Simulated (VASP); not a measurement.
# SiSnO4 (Cmmm) in VASP: vibrations by perturbation theory with PBEsol

Aim: the vibrations by perturbation theory of SiSnO4 with PBEsol.

Program: VASP 6.6.1. These are calculated values, not measurements. Logs are shortened: lines on timing, memory, paths and dates and some standing lists are left out, and cuts for length are marked.

### 1 The cell of the first run

Symmetry: Cmmm, No. 65, orthorhombic system. The conventional cell has a = 6.271 Å, b = 6.433 Å, c = 2.953 Å, α = 90.00°, β = 90.00°, γ = 90.00°. Within 2.7 Å of Sn (site symmetry mmm) lie 6 O at 2.02 to 2.08 Å. Within 2.3 Å of Si (site symmetry mmm) lie 6 O at 1.76 to 1.86 Å. Within 2.6 Å of O (site symmetry m2m) lie 2 Si at 1.86 Å and 1 Sn at 2.08 Å and 5 O at 2.28 to 2.56 Å. Within 2.3 Å of O (site symmetry 2mm) lie 1 Si at 1.76 Å and 2 Sn at 2.02 Å.

### 2 Vibrations by perturbation theory, PBEsol

Input file INCAR:

```
ALGO = Normal
EDIFF = 1E-8
ENCUT = 520
GGA = PS
IBRION = 8
ISIF = 2
ISMEAR = 0
LASPH = True
LCHARG = False
LEPSILON = True
LREAL = False
LWAVE = False
NELM = 100
NSW = 1
PREC = Accurate
SIGMA = 0.01
```

Input file KPOINTS:

```
k-points
0
Gamma
  4 4 6
```

Input file POSCAR:

```
SiSnO4
1.0
    3.2164784500     -3.1354750987      0.0000000000
    3.2164784500      3.1354750987      0.0000000000
    0.0000000000      0.0000000000      2.9527343973
Sn Si O
1 1 4
Direct
    0.5000000000      0.5000000000      0.5000000000
    0.0000000000      0.0000000000      0.0000000000
    0.1770589187      0.1770589187      0.5000000000
    0.8229410813      0.8229410813      0.5000000000
    0.7193016688      0.2806983312      0.0000000000
    0.2806983312      0.7193016688      0.0000000000
```

Potentials or basis: VASP PAW PBE potentials, release 64 (Sn_d, Si, O).

The run is started by

```sh
cat potpaw_PBE.64/Sn_d/POTCAR potpaw_PBE.64/Si/POTCAR potpaw_PBE.64/O/POTCAR > POTCAR
mpirun -np 1 vasp_std > vasp.out
```

OUTCAR:

```text
EDIFF = 1E-8
   ENCUT = 520
   GGA = PS
   IBRION = 8
   ISIF = 2
   ISMEAR = 0
   LASPH = True
   LEPSILON = True
   LREAL = False
   NELM = 100
   NSW = 1
   PREC = Accurate

 ion  position               nearest neighbor table
   1  0.500  0.500  0.500-   5 2.02   6 2.02   5 2.02   6 2.02   3 2.08   4 2.08
   2  0.000  0.000  0.000-   5 1.76   6 1.76   3 1.86   4 1.86   3 1.86   4 1.86
   3  0.177  0.177  0.500-   2 1.86   2 1.86   1 2.08
   4  0.823  0.823  0.500-   2 1.86   2 1.86   1 2.08
   5  0.719  0.281  0.000-   2 1.76   1 2.02   1 2.02
   6  0.281  0.719  0.000-   2 1.76   1 2.02   1 2.02

  LATTYP: Found a base centered orthorhombic cell.
 ALAT       =     6.2709501974
 B/A-ratio  =     1.0258344744
 C/A-ratio  =     0.4708591688

  Lattice vectors:

 A1 = (  -3.2164784500,  -3.1354750987,   0.0000000000)
 A2 = (   3.2164784500,  -3.1354750987,   0.0000000000)
 A3 = (   0.0000000000,   0.0000000000,   2.9527343973)

Analysis of symmetry for initial positions (statically):
=====================================================================
 Subroutine PRICEL returns:
 Original cell was already a primitive cell.

[... 1010 lines left out ...]
  1Z     0.000000    0.000000  -24.065343    0.000000    0.000000    0.021982    0.000000    0.000000    0.451702    0.000000    0.000000    0.451702    0.000000    0.000000   11.569978    0.000000    0.000000   11.569978
  2X    11.487123    0.000000    0.000000  -26.866970    0.000000    0.000000    6.968827    0.000000    0.000000    6.968827    0.000000    0.000000    0.721097    0.000000    0.000000    0.721097    0.000000    0.000000
  2Y     0.000000   11.526303    0.000000    0.000000  -29.537297    0.000000    0.000000    2.899023    0.000000    0.000000    2.899023    0.000000    0.000000    6.106474    0.000000    0.000000    6.106474    0.000000
  2Z     0.000000    0.000000    0.036347    0.000000    0.000000   -8.027152    0.000000    0.000000    3.245603    0.000000    0.000000    3.245603    0.000000    0.000000    0.749799    0.000000    0.000000    0.749799
  3X     5.057871    0.000000    0.000000    6.966878    0.000000    0.000000  -25.026288    0.000000    0.000000    8.995038    0.000000    0.000000    2.003250   -3.393414    0.000000    2.003250    3.393414    0.000000
  3Y     0.000000   -1.735566    0.000000    0.000000    2.900849    0.000000   -0.000000   -8.322253    0.000000    0.000000   -0.213084    0.000000   -2.702125    3.685027    0.000000    2.702125    3.685027    0.000000
  3Z     0.000000    0.000000    0.459122    0.000000    0.000000    3.253168    0.000000    0.000000   -8.910014    0.000000    0.000000   -0.700808    0.000000    0.000000    2.949266    0.000000    0.000000    2.949266
  4X     5.057871    0.000000    0.000000    6.966878    0.000000    0.000000    8.995038    0.000000    0.000000  -25.026288    0.000000    0.000000    2.003250    3.393414    0.000000    2.003250   -3.393414    0.000000
  4Y     0.000000   -1.735566    0.000000    0.000000    2.900849    0.000000    0.000000   -0.213084    0.000000   -0.000000   -8.322253    0.000000    2.702125    3.685027    0.000000   -2.702125    3.685027    0.000000
  4Z     0.000000    0.000000    0.459122    0.000000    0.000000    3.253168    0.000000    0.000000   -0.700808    0.000000    0.000000   -8.910014    0.000000    0.000000    2.949266    0.000000    0.000000    2.949266
  5X    -0.399231    0.000000    0.000000    0.724117   -0.000000    0.000000    2.002832   -2.702875    0.000000    2.002832    2.702875    0.000000   -4.769326   -0.000000    0.000000    0.438776   -0.000000    0.000000
  5Y     0.000000   11.706845    0.000000    0.000000    6.105910    0.000000   -3.392363    3.682834    0.000000    3.392363    3.682834    0.000000    0.000000  -29.234437    0.000000    0.000000    4.056013    0.000000
  5Z     0.000000    0.000000   11.577113    0.000000    0.000000    0.736423    0.000000    0.000000    2.952788    0.000000    0.000000    2.952788    0.000000    0.000000  -18.431681    0.000000    0.000000    0.212569
  6X    -0.399231    0.000000    0.000000    0.724117   -0.000000    0.000000    2.002832    2.702875    0.000000    2.002832   -2.702875    0.000000    0.438776   -0.000000    0.000000   -4.769326   -0.000000    0.000000
  6Y     0.000000   11.706845    0.000000    0.000000    6.105910    0.000000    3.392363    3.682834    0.000000   -3.392363    3.682834    0.000000    0.000000    4.056013    0.000000    0.000000  -29.234437    0.000000
  6Z     0.000000    0.000000   11.577113    0.000000    0.000000    0.736423    0.000000    0.000000    2.952788    0.000000    0.000000    2.952788    0.000000    0.000000    0.212569    0.000000    0.000000  -18.431681

 Eigenvectors and eigenvalues of the dynamical matrix
 ----------------------------------------------------

   1 f  =   24.857534 THz   156.184491 2PiTHz  829.158075 cm-1   102.802453 meV
             X         Y         Z           dx          dy          dz
      3.216478  0.000000  1.476367     0.000000   -0.000000    0.000000
      0.000000  0.000000  0.000000    -0.000000   -0.000000   -0.000000
      1.139012  0.000000  1.476367     0.513268   -0.000000   -0.000000
      5.293945  0.000000  1.476367    -0.513268   -0.000000   -0.000000
      3.216478 -1.375230  0.000000     0.000000    0.486370   -0.000000
      3.216478  1.375230  0.000000     0.000000   -0.486370    0.000000
[... 145 lines left out ...]
  18 f/i=    0.008538 THz     0.053649 2PiTHz    0.284811 cm-1     0.035312 meV
             X         Y         Z           dx          dy          dz
      3.216478  0.000000  1.476367     0.000000   -0.000000    0.751122
      0.000000  0.000000  0.000000     0.000000   -0.000000    0.364071
      1.139012  0.000000  1.476367     0.000000   -0.000000    0.275174
      5.293945  0.000000  1.476367     0.000000   -0.000000    0.275174
      3.216478 -1.375230  0.000000     0.000000   -0.000000    0.275523
      3.216478  1.375230  0.000000     0.000000   -0.000000    0.275523

--------------------------------------------------------------------------------------------------------

 MACROSCOPIC STATIC DIELECTRIC TENSOR IONIC CONTRIBUTION
 ------------------------------------------------------
           9.923985    -0.000000     0.000000
          -0.000000     6.506927    -0.000000
           0.000000    -0.000000     9.646682
 ------------------------------------------------------

 ELASTIC MODULI CONTR FROM IONIC RELAXATION (kBar)
 Direction    XX          YY          ZZ          XY          YZ          ZX
 --------------------------------------------------------------------------------
 XX        -160.2356    -41.5142    -77.4146     -0.0000     -0.0000     -0.0000
 YY         -41.5142    -48.5517     13.5410     -0.0000     -0.0000     -0.0000
 ZZ         -77.4146     13.5410    -67.2670      0.0000      0.0000      0.0000
 XY          -0.0000     -0.0000      0.0000   -239.7601      0.0000      0.0000
 YZ          -0.0000     -0.0000      0.0000      0.0000   -121.7255     -0.0000
 ZX          -0.0000     -0.0000      0.0000      0.0000      0.0000    -14.4307
 --------------------------------------------------------------------------------

 PIEZOELECTRIC TENSOR IONIC CONTR  for field in x, y, z        (C/m^2)
          XX          YY          ZZ          XY          YZ          ZX
  --------------------------------------------------------------------------------
  x    -0.00000    -0.00000    -0.00000     0.00000    -0.00000     0.00000
  y     0.00000     0.00000     0.00000    -0.00000     0.00000     0.00000
  z    -0.00000     0.00000    -0.00000     0.00000    -0.00000     0.00000
```

stdout:

```text
POSCAR found type information on POSCAR SnSiO
 POSCAR found :  3 types and       6 ions
 scaLAPACK will be used
 -----------------------------------------------------------------------------
|                                                                             |
|                                                                             |
|     You enforced a specific xc type in the INCAR file but a different       |
[... 79 lines left out ...]
 force on displaced ion       5 direction 2 :  -0.000 -29.234   0.000
 Born effective charge ion    5 direction 2 :   0.000  -2.789   0.000
 Linear response progress:
 first order change of Fermi-energy  -0.31496E-02
 force on displaced ion       5 direction 3 :  -0.000  -0.003 -18.432
 Born effective charge ion    5 direction 3 :   0.000   0.000  -2.005
 Born effective charges drift removed
 Linear response finished
```

It took 9 min on 1 thread of Intel Xeon 6975P-C (Granite Rapids), shared host; peak memory 0.37 GiB.

Results:

```yaml
Electronic_dielectric_tensor_diagonal: 4.15, 3.94, 4.22
Born_charges_mean_of_the_diagonal: Sn +4.12; Si +4.11; O -2.08, -2.03 (each value once) e
Highest_phonon_frequency_at_Γ_LO-TO_splitting_left_out: 829 cm⁻¹
```

Phonon frequencies in cm⁻¹ (negative: imaginary):
```tsv
q point	frequencies
(0.000, 0.000, 0.000)	0 0 0 134 227 240 311 374 411 445 456 557 563 621 631 676 724 829
```

Electronic dielectric tensor:
```
4.15 0.00 0.00
0.00 3.94 0.00
0.00 0.00 4.22
```

Born effective charge tensors (e):
atom 1, Sn
```
4.35 0.00 0.00
0.00 3.77 0.00
0.00 0.00 4.23
```
atom 2, Si
```
3.40 0.00 0.00
0.00 4.59 0.00
0.00 0.00 4.36
```
atom 3, O
```
-2.57  0.00  0.00
 0.00 -1.39  0.00
 0.00  0.00 -2.30
```
atom 4, O
```
-2.57  0.00  0.00
 0.00 -1.39  0.00
 0.00  0.00 -2.30
```
atom 5, O
```
-1.30  0.00  0.00
 0.00 -2.79  0.00
 0.00  0.00 -2.00
```
atom 6, O
```
-1.30  0.00  0.00
 0.00 -2.79  0.00
 0.00  0.00 -2.00
```

Caveat: spin-orbit coupling is left out, which moves the levels of the heavy elements.
